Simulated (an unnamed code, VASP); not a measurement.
# Cross-check of Te2Mo between VASP and the unnamed code

Wanted: the spread between two codes on one cell, functional and k mesh. Of the first pair: The cell is taken from a series of runs on this material, whose earlier steps may have relaxed, scaled, displaced or heated it; both programs get it as it stands.

Method: plane waves, with VASP 6.6.1 beside it; PBEsol, in the unnamed code.

## 1. The starting structure

The cell holds 3 atoms: 1 Mo and 2 Te. Cell: a = 3.530 Å, b = 3.530 Å, c = 20.000 Å, α = 90.0°, β = 90.0°, γ = 120.0°. Vacuum lies along c.

## 2. The unnamed code: single point, PBEsol, pair 1

The unnamed code runs on its PAW soft_1 files.

With cell and atoms fixed, the geometry can't cause a difference; cores, projectors, grids and the points listed under the comparison can.

The input, input.yaml:

```yaml
crystal:
  lattice:
    - [3.53, 0.0, 0.0]
    - [-1.765, 3.05707, 0.0]
    - [0.0, 0.0, 20.0]
  atoms:
    - { symbol: Mo, position: [0.333333, 0.666667, 0.5] }
    - { symbol: Te, position: [0.666667, 0.333333, 0.59] }
    - { symbol: Te, position: [0.666667, 0.333333, 0.41] }
  periodic: [true, true, false]
kpoints:
  mp_grid: { grid: [6, 6, 1] }
hamiltonian:
  xc: pbesol
  pseudopotentials: { kind: paw, paw: { folder: soft_1 }, xc_functional: pbe }
scf:
  occupations: { method: gaussian, width: 0.1 }
output:
  forces: true
  stress: true
  eigenvalues: true
```

Command:

```console
> dft run input.yaml --threads 4 --pin off --max-ram 16384MiB --backend cpu --events-out ev --progress --plain --runs-dir out
```

Numbers of over 12 decimals in the logs are rounded to 6 here.

The program printed:

```text
Warning: crystal.periodic: the lattice vector that does not repeat stood 0.000° off the slab's normal, 20.000 Å along it as the deck builds it. The run solves the slab on a vector along the normal, 31.000 Å long, with every atom where it was (on the deck's vector they left 16.40 Å outside them, and the widest stretch free of ions among them is 1.80 Å). A fractional position that the run reports is one of the run's ce [...]
Warning: the atoms were moved onto the symmetric positions of the space group found under crystal.symmetry.tolerance 1.0e-5 (fractional; no operation is sought that the atoms, as they stand in a round, miss by more than twice it, and no atom is moved by as much as it), and the run uses the moved positions. Before a round's move an operation carried an atom to 4.71e-6 Å from where it should land, the largest such dist [...]
crystal.periodic: the lattice vector that does not repeat stood 0.000° off the slab's normal, 20.000 Å along it as the deck builds it. The run solves the slab on a vector along the normal, 31.000 Å long, with every atom where it was (on the deck's vector they left 16.40 Å outside them, and the widest stretch free of ions among them is 1.80 Å). A fractional position that the run reports is one of the run's cell, which [...]
Engine: dft, aarch64-unknown-linux-gnu
Pseudopotentials: kind: paw
Pseudopotential: Mo, paw, valence charge 14, recommended cutoff 420 eV (normal), soft_1/Mo.paw
Pseudopotential: Te, paw, valence charge 16, recommended cutoff 420 eV (normal), soft_1/Te.paw
Functional definition: PBEsol
  exchange = pbesol_x
  correlation = pbesol_c
Crystal: 3 atoms, lattice volume = 334.535 Å³
Basis set: ecut = 420 eV, 6481 PW (Γ), exchange–correlation on 48×48×432 points (8 copies of the dense FFT grid, shifted against one another)
Bands: 28, of which v1, the nominal top of the filled ones, is band 23 counted from 1 (22 counted from 0)
Symmetry: 12 space group operations
Space group: P-6m2 (ITA 187), of the structure as read, at distance tolerance 6.9e-5 Å
k-points: 7 of 36 (time reversal used)
Non-local potential: Mo, projectors of the file, l = 0: 3, l = 1: 2, l = 2: 2, l = 3: 1
Non-local potential: Te, projectors of the file, l = 0: 2, l = 1: 2, l = 2: 2, l = 3: 1
PAW form: soft (Blöchl's): semilocal exchange-correlation on the pseudo side does not see the compensation charge
PAW frozen core: Mo, regenerated for the run's functional, and the local potential with it (the file was generated under x = pbe(κ = 0.804, μ = 0.219515), c = pbe(β = 0.066725))
PAW frozen core: Te, regenerated for the run's functional, and the local potential with it (the file was generated under x = pbe(κ = 0.804, μ = 0.219515), c = pbe(β = 0.066725))
PAW one-centre angular grid: Mo, 590 points (default); XC on 64 Gauss nodes
PAW one-centre angular grid: Te, 590 points (default); XC on 64 Gauss nodes
Initial density: superposition of atomic densities (neutral atoms: chi_scale 0, normalization atom)
Initial wavefunctions: pseudopotential atomic-orbital guess
Functional: x = pbesol(κ = 0.804, μ = 0.123457), c = pbesol(β = 0.046)
SCF iter   1: F=—  HF=-18702.231962 eV  |F-HF|=—  |Δ(HF+E_count)|=         —  Δρ=2.44e-2  dr2=2.72e0  ethr=3.10e-3  ⟨swp⟩=16.6  Hψ=1505  notcnv=0
preconditioner: auto → Resta (q_TF=auto, 1.960 Å⁻¹)  ε∞=2.3  [insulator: Δε(μ)=1.153 eV  Ē_g=7.686 eV  σ=0.100 eV  W_gap=1.00  n_scr=18 (ndim 8)  ℏωp=8.6 eV  f_vac=0.744  D(μ)=0.00/eV (n_scr^D=0)  ε∞_Penn≈2.3  vacuum switching on, ρ_ref=4.3e-3 e/Å³]
SCF iter   2: F=—  HF=-18701.815187 eV  |F-HF|=—  |Δ(HF+E_count)|=   4.17e-1  Δρ=1.52e-2  dr2=2.79e0  ethr=3.10e-3  ⟨swp⟩=4.0  Hψ=519  notcnv=0  defer=7
SCF iter   3: F=—  HF=-18701.560768 eV  |F-HF|=—  |Δ(HF+E_count)|=   2.54e-1  Δρ=1.00e-2  dr2=5.95e-1  ethr=3.10e-3  ⟨swp⟩=4.0  Hψ=367  notcnv=0  defer=6
SCF iter   4: F=—  HF=-18701.483773 eV  |F-HF|=—  |Δ(HF+E_count)|=   7.70e-2  Δρ=4.08e-3  dr2=7.09e-2  ethr=1.29e-3  ⟨swp⟩=2.7  Hψ=341  notcnv=0  defer=7
SCF iter   5: F=—  HF=-18701.472968 eV  |F-HF|=—  |Δ(HF+E_count)|=   1.08e-2  Δρ=6.79e-4  dr2=1.43e-3  ethr=1.54e-4  ⟨swp⟩=2.9  Hψ=294  notcnv=0  defer=7
SCF iter   6: F=—  HF=-18701.472791 eV  |F-HF|=—  |Δ(HF+E_count)|=   1.77e-4  Δρ=1.89e-4  dr2=1.85e-4  ethr=3.12e-6  ⟨swp⟩=3.6  Hψ=385  notcnv=0  defer=7
SCF iter   7: F=—  HF=-18701.472779 eV  |F-HF|=—  |Δ(HF+E_count)|=   1.23e-5  Δρ=2.74e-5  dr2=3.88e-6  ethr=4.02e-7  ⟨swp⟩=3.0  Hψ=297  notcnv=0  defer=7
SCF iter   8: F=—  HF=-18701.472871 eV  |F-HF|=—  |Δ(HF+E_count)|=   9.24e-5  Δρ=7.58e-6  dr2=4.77e-7  ethr=8.44e-9  ⟨swp⟩=3.1  Hψ=434  notcnv=0  defer=7
SCF iter   9: F=-18701.472871 eV  HF=-18701.472871 eV  |F-HF|=4.48e-9  |Δ(HF+E_count)|=   1.69e-8  Δρ=1.12e-6  dr2=7.81e-9  ethr=2.17e-10  ⟨swp⟩=21.7  Hψ=1380  notcnv=0
SCF 1 converged in 9 iterations: F = -18701.472871 eV  dr2 = 7.81e-9
  greatest PAW one-centre occupation: 0.998 electrons in one spin orbital (limit 2), on the Mo atom at site 0 (counted from 0), in its partial waves of l = 0
SCF converged after 9 iterations
Free energy (F): -18701.472871 eV
Harris-Foulkes:  -18701.472871 eV  (|F-HF|=4.48e-9)
Internal energy: -18701.472871 eV  (E = F + TS)
E sigma→0 (E₀):  -18701.472871 eV
Fermi energy:    -4.391741 eV
--- Per-component energies (eV) ---
  E_band       = -1362.149444
  E_kinetic    = 768.038529
  E_local      = -109055.266876  (includes V_loc(G=0)·N_el)
  E_nonlocal   = 289.145275
  E_hartree    = 54007.398699
  E_xc         = -417.981651
  E_vxc        = -422.683535  (∫ρ·V_xc dr)
  E_paw        = -12343.315519  (= ΣΔE_a)
  E_vpaw       = -956.158326  (= ΣTr[D̂ρ^β])
  E_aug_tail   = 0.000222  (compensation charges beyond the density's cutoff)
  E_ewald      = 48049.549528
  E_core_change = 0.958922  (= ΣΔE_core)
  E_smearing   = -0.000000  (= −TS)
  E_closure    = 0.000000  (closes the sum)
  Σ components = -18701.472871   (vs F -18701.472871, Δ=0.00e0)
--- Forces (eV/Å), atoms counted from 1 ---
  atom   1  Mo     0.00000000    -0.00000000     0.00000000
  atom   2  Te     0.00000000     0.00000000    -0.15527778
  atom   3  Te     0.00000000     0.00000000     0.15527778
  max |Σ_I F_I| component: 3.24e-17 eV/Å
--- 2D stress c σ (N/m, compression-positive) ---
       -1.504640       0.000000       0.000000
        0.000000      -1.504640       0.000000
        0.000000       0.000000       0.000000
  P = ½ c Tr σ = -1.5046 N/m
--- Band table (eV; the first three rows and the last of 7) ---
  k-point 0: bands = [... 19 lower, -6.6029, -5.8130, -5.8130, -5.4259, -1.8071 (-1.8071°), -1.8071 (-1.8071°), -1.5169, -1.5169, ... 1 higher]
  k-point 1: bands = [... 19 lower, -6.2959, -6.2572, -5.7548, -5.5126, -2.9473, -2.7284, -2.2145, -1.5417, ... 1 higher]
  k-point 2: bands = [... 19 lower, -6.9521, -6.3915, -5.9258, -5.6067, -3.4519, -3.1643, -2.2603, -1.2694, ... 1 higher]
  k-point 6: bands = [... 19 lower, -7.9077, -7.8718, -6.6719, -4.9500, -3.8335, -3.0598, -2.3621, -0.8152, ... 1 higher]
  ° read free of the cell's end (the report's vacuum.weakly_bound_levels)
```

It took 3.5 s on 4 threads of Arm Neoverse V1, shared host; peak memory 0.56 GiB.

In the SCF lines HF is the Harris–Foulkes energy and dr2 the Hartree energy of the density residual, in eV; the loop may stop once dr2 is under the threshold and the program's other checks hold. Hψ counts applications of the Hamiltonian.

## 3. VASP: single point, PBEsol, pair 1

The same cell, functional, mesh and smearing now go to VASP, with its own data sets.

Lines of VASP's logs that name or quote its potential files are left out.

The input, INCAR:

```
SYSTEM = Te2Mo
PREC = Accurate
ENCUT = 400
EDIFF = 1E-06
NELM = 120
ISMEAR = 0
SIGMA = 0.1
LREAL = .FALSE.
ALGO = Normal
GGA = PS
NBANDS = 19
LASPH = .TRUE.
LORBIT = 11
LWAVE = .FALSE.
LCHARG = .FALSE.
ISIF = 2
LDIPOL = .TRUE.
IDIPOL = 3
DIPOL = 0.5 0.5 0.5
LVHAR = .TRUE.
GGA_COMPAT = .FALSE.
EFERMI = MIDGAP
NELMDL = -8
KPAR = 2
```

The input, POSCAR:

```
Te2Mo
1.0
    3.5300000000      0.0000000000      0.0000000000
   -1.7650000000      3.0570700000      0.0000000000
    0.0000000000      0.0000000000     20.0000000000
Mo Te
1 2
Direct
    0.3333330000      0.6666670000      0.5000000000
    0.6666663333      0.3333336667      0.5900000000
    0.6666663333      0.3333336667      0.4100000000
```

The input, KPOINTS:

```
Automatic mesh
0
Gamma
6 6 1
0 0 0
```

PAW data sets: Mo_sv and Te (PBE family, release 64).

Command:

```console
> mpirun -np 2 vasp_std
```

The program printed:

```text
[banner, memory and clock lines left out]
running    2 mpi-ranks, on    1 nodes
 distrk:  each k-point on    1 cores,    2 groups
 distr:  one band on    1 cores,    1 groups

 POSCAR found type information on POSCAR MoTe
 POSCAR found :  2 types and       3 ions
|                                                                             |
|               ----> ADVICE to this user running VASP <----                  |
|                                                                             |
|     You enforced a specific xc type in the INCAR file but a different       |
|     [... a line on the potential file left out ...]
|     I HOPE YOU KNOW WHAT YOU ARE DOING!                                     |
|                                                                             |

 LDA part: xc-table for (Slater+PW92), standard interpolation
 POSCAR, INCAR and KPOINTS ok, starting setup
 FFT: planning ... GRIDC
 FFT: planning ... GRID_SOFT
 FFT: planning ... GRID
 WAVECAR not read
 entering main loop
       N       E                     dE             d eps       ncg     rms          rms(c)
DAV:   1     0.111402138094E+03    0.11140E+03   -0.11894E+04   378   0.863E+02
DAV:   2    -0.129620691035E+02   -0.12436E+03   -0.12185E+03   352   0.196E+02
DAV:   3    -0.202286012607E+02   -0.72665E+01   -0.72084E+01   385   0.409E+01
DAV:   4    -0.203822528574E+02   -0.15365E+00   -0.15349E+00   370   0.590E+00
DAV:   5    -0.203838803393E+02   -0.16275E-02   -0.16273E-02   344   0.694E-01
DAV:   6    -0.203839494590E+02   -0.69120E-04   -0.69119E-04   403   0.115E-01
DAV:   7    -0.203839499706E+02   -0.51156E-06   -0.51149E-06   355   0.980E-03
DAV:   8    -0.203839499820E+02   -0.11442E-07   -0.11443E-07   296   0.143E-03    0.159E+01
DAV:   9    -0.199171391548E+02    0.46681E+00   -0.50554E+00   277   0.128E+01    0.626E+00
DAV:  10    -0.198645119540E+02    0.52627E-01   -0.47321E+00   275   0.104E+01    0.459E+00
DAV:  11    -0.196059724893E+02    0.25854E+00   -0.12186E+00   278   0.577E+00    0.142E+00
DAV:  12    -0.196067418423E+02   -0.76935E-03   -0.97452E-02   317   0.168E+00    0.827E-01
DAV:  13    -0.196014139759E+02    0.53279E-02   -0.26127E-02   295   0.962E-01    0.212E-01
DAV:  14    -0.196013781018E+02    0.35874E-04   -0.99461E-04   352   0.189E-01    0.934E-02
[...]
DAV:  19    -0.196020227723E+02   -0.54444E-04   -0.48626E-06   310   0.829E-03    0.474E-03
DAV:  20    -0.196020499893E+02   -0.27217E-04   -0.35774E-06   264   0.622E-03    0.411E-03
DAV:  21    -0.196020642898E+02   -0.14300E-04   -0.92922E-07   268   0.304E-03    0.252E-03
DAV:  22    -0.196020673457E+02   -0.30559E-05   -0.10962E-06   282   0.318E-03    0.114E-03
DAV:  23    -0.196020795251E+02   -0.12179E-04   -0.34275E-07   231   0.204E-03    0.195E-03
DAV:  24    -0.196020843063E+02   -0.47812E-05   -0.20358E-07   230   0.167E-03    0.543E-04
DAV:  25    -0.196020859647E+02   -0.16584E-05   -0.59244E-08   212   0.675E-04    0.191E-04
DAV:  26    -0.196020864072E+02   -0.44247E-06   -0.22120E-08   179   0.342E-04
   1 F= -.19602086E+02 E0= -.19602086E+02  d E =-.198319E-15
```

OUTCAR, selected parts (step 3):

```text
ion  position               nearest neighbor table
   1  0.333  0.667  0.500-   2 2.72   3 2.72   2 2.72   3 2.72   2 2.72   3 2.72
   2  0.667  0.333  0.590-   1 2.72   1 2.72   1 2.72   3 3.60
   3  0.667  0.333  0.410-   1 2.72   1 2.72   1 2.72   2 3.60

  LATTYP: Found a hexagonal cell.
 ALAT       =     3.5300000000
 C/A-ratio  =     5.6657223796

 Subroutine GETGRP returns: Found 12 space group operations
 (whereof 12 operations were pure point group operations)

The static configuration has the point symmetry D_3h.

 Found      7 irreducible k-points:

   k-points           NKPTS =      7   k-points in BZ     NKDIM =      7   number of bands    NBANDS=     19

   dimension x,y,z NGX =    24 NGY =   24 NGZ =  140
   dimension x,y,z NGXF=    48 NGYF=   48 NGZF=  280

   ENCUT  =  400.0 eV  29.40 Ry    5.42 a.u.   5.76  5.76 32.61*2*pi/ulx,y,z

   NELECT =      26.0000    total number of electrons

 k-points in reciprocal lattice and weights: Automatic mesh
   0.00000000  0.00000000  0.00000000       0.028
   0.16666667  0.00000000  0.00000000       0.167
   0.33333333  0.00000000  0.00000000       0.167
   0.50000000 -0.00000000  0.00000000       0.083
   0.16666667  0.16666667  0.00000000       0.167
   0.33333333  0.16666667  0.00000000       0.333
   0.33333333  0.33333333  0.00000000       0.056

 dipolmoment           0.000000      0.000000     -0.000000 electrons x Angstroem

 average (electrostatic) potential at core
       1 -81.6566       2 -94.3421       3 -94.3421

 E-fermi :   0.0439

 k-point     1 :       0.0000    0.0000    0.0000
  band No.  band energies     occupation
    ...
      9      -2.1724      2.00000
     10      -2.1724      2.00000
     11      -1.3792      2.00000
     12      -1.3792      2.00000
     13      -0.9853      2.00000
     14       2.6395      0.00000
     15       2.6395      0.00000
     16       2.9346      0.00000
     17       2.9346      0.00000
     18       3.8021      0.00000
    ...

 k-point     2 :       0.1667    0.0000    0.0000
  band No.  band energies     occupation
    ...
      9      -2.8574      2.00000
     10      -1.8642      2.00000
     11      -1.8238      2.00000
     12      -1.3080      2.00000
     13      -1.0723      2.00000
     14       1.4982      0.00000
     15       1.7151      0.00000
     16       2.2329      0.00000
     17       2.9068      0.00000
     18       4.2859      0.00000
    ...

 k-point     3 :       0.3333    0.0000    0.0000
  band No.  band energies     occupation
    ...
      9      -4.0129      2.00000
     10      -2.5193      2.00000
     11      -1.9389      2.00000
     12      -1.4893      2.00000
     13      -1.1709      2.00000
     14       0.9896      0.00000
     15       1.2778      0.00000
     16       2.1801      0.00000
     17       3.1806      0.00000
     18       5.0712      0.00000
    ...

  Total       -1.0573469     -1.0573471     -0.5505887      0.0000000      0.0000000     -0.0000000
  in kB       -7.8490664     -7.8490680     -4.0872178      0.0000000      0.0000000     -0.0000000
  external PRESSURE =      -6.5951174 kB  Pullay stress =       0.0000000 kB

  energy-cutoff  :      400.00
  volume of cell :      215.83
      direct lattice vectors                 reciprocal lattice vectors
     3.530000000  0.000000000  0.000000000     0.283286119  0.163555300  0.000000000
    -1.765000000  3.057070000  0.000000000     0.000000000  0.327110599  0.000000000
     0.000000000  0.000000000 20.000000000     0.000000000  0.000000000  0.050000000

 POSITION                                       TOTAL-FORCE (eV/Angst)
 -----------------------------------------------------------------------------------
     -0.00000      2.03805     10.00000        -0.000000      0.000000      0.000000
      1.76500      1.01902     11.80000         0.000000      0.000000     -0.124273
      1.76500      1.01902      8.20000         0.000000     -0.000000      0.124273
 -----------------------------------------------------------------------------------
    total drift:                                0.004397     -0.002532      0.000000

  FREE ENERGIE OF THE ION-ELECTRON SYSTEM (eV)
  ---------------------------------------------------
  free  energy   TOTEN  =       -19.6020864072 eV

  energy  without entropy=      -19.6020864072  energy(sigma->0) =      -19.60208641

 vacuum level on the upper side and lower side of the slab         4.449         4.449

 total charge
# of ion       s       p       d       tot
------------------------------------------
    1        2.256   6.147   3.983  12.385
    2        1.384   1.978   0.061   3.423
    3        1.384   1.978   0.061   3.423
--------------------------------------------------
tot          5.023  10.102   4.104  19.230

[... 3 further parts left out ...]
```

This run has no spin polarisation, so a moment on Mo, if there is one, isn't seen. The gap is read on the k-mesh alone, so it is an upper bound where the band edges lie off the mesh. The PAW data sets were made with PBE, which is usual practice but a small mismatch for other functionals.

## 4. Side by side

Known differences besides the potentials themselves: the unnamed code cuts the interaction across the vacuum, VASP repeats the sheet with a dipole correction (LDIPOL); the data sets hold 46 valence electrons in the unnamed code (on its PAW soft_1 files) and 26 in VASP; the cutoff is 420 eV in the unnamed code and 400 eV in VASP; the unnamed code makes its cores anew for this functional, VASP keeps those of its PBE data sets. Total energies have different zeros and are not compared.

The two programs side by side:

| quantity | unnamed code | VASP | difference |
| --- | --- | --- | --- |
| gap on the k mesh (eV) | 1.116 | 1.115 | +0.001 |

Forces (eV/Å; atoms numbered as in POSCAR):

| atom | unnamed code x, y, z | VASP x, y, z |
| --- | --- | --- |
| Mo1 | 0.000, 0.000, 0.000 | 0.000, 0.000, 0.000 |
| Te2 | 0.000, 0.000, -0.155 | 0.000, 0.000, -0.124 |
| Te3 | 0.000, 0.000, 0.155 | 0.000, 0.000, 0.124 |

The forces differ by 15 meV/Å r.m.s., which is 25.0 % of the r.m.s. force of 0.059 eV/Å (both taken over all components). A gap on the mesh is an upper bound, since the band edges may lie between its points. Where the cell holds vacuum, a pressure given here is an average over it and none of the material.

## 5. What the set-up changes

Further runs change the set-up of one program: the unnamed code's method, potentials or start, or VASP's data sets, cutoff or form of LDA. The table gives the unnamed code less VASP for each quantity, since a change that brings one quantity closer may part another.

| run | r.m.s. force difference (meV/Å) | gap on the k mesh (eV) |
| --- | --- | --- |
| as above | 15 | 0.0013 |
| VASP with the data sets Mo and Te_sv_GW and a cutoff of 520 eV | 20 | 0.0053 |

## 6. The unnamed code: relaxation, PBEsol

The two programs are compared at the cell with which this relaxation starts, whose forces are those of its first step.

The structure compared here is the start of the unnamed-code relaxation; VASP solves that cell, so the two are compared at the walk's first step.

input.yaml, the sections that differ from step 2:

```yaml
crystal:
  lattice:
    - [3.3862468047, 0.0, 0.0]
    - [-1.6931234024, 2.9325757564, 0.0]
    - [0.0, 0.0, 31.0]
  atoms:
    - { symbol: Mo, position: [0.3333333333, 0.6666666667, 0.3225806452] }
    - { symbol: Te, position: [0.6666666667, 0.3333333333, 0.3816505027] }
    - { symbol: Te, position: [0.6666666667, 0.3333333333, 0.2635107877] }
  periodic: [true, true, false]
kpoints:
  mp_grid: { grid: [9, 9, 1] }
scf:
  occupations: { method: gaussian, width: 0.02 }
relax:
  adjacent_minimum: "off"
  f_tol: 0.001
  max_steps: 60
# hamiltonian, output: as in step 2
```

Command:

```console
> dft run input.yaml --threads 4 --pin off --max-ram 16384MiB --backend cpu --events-out ev --progress --plain --runs-dir out
```

The program printed:

```text
[...]
--- Relaxed structure (5 steps of the walk, 4 accepted, 0 SCFs on fresh bases) ---
  F+E_penalty+E_count = -18701.41504960 eV   max|allowed force component| = 1.001e-4 eV/Å
  cell:  # Å, volume = 307.8432 Å³
    - [3.386247, 2.8867400172654334e-11, 0.0]
    - [-1.693123, 2.932576, 0.0]
    - [0.0, 0.0, 31.0]
  atoms:
    - { symbol: Mo, position: [0.333333, 0.666667, 0.3225806452] }
    - { symbol: Te, position: [0.666667, 0.333333, 0.382116] }
    - { symbol: Te, position: [0.666667, 0.333333, 0.263045] }
[key lines of the parts left out:]
SCF converged after 2 iterations
Free energy (F): -18701.415050 eV
Fermi energy:    -4.176084 eV
P = ½ c Tr σ = 3.7997 N/m
```

It took 15 s on 4 threads of Arm Neoverse V1, shared host; peak memory 0.6 GiB.

(Continued in part 2 of 2.)

[Lines on the potential files, build, host, timing and source positions are cut from VASP's logs without a mark.]

[Logs are printed without paths, hosts, clocks, repeated set-up lines and the standing remarks that a program may print on its own settings, such as how far it seeks lower states.]

[Hosts, paths, dates, database ids (printed as entryN), source tags and the programs' standing remarks are cut or masked in the printed files.]

[VASP runs that did not converge can be left out without a line of their own.]
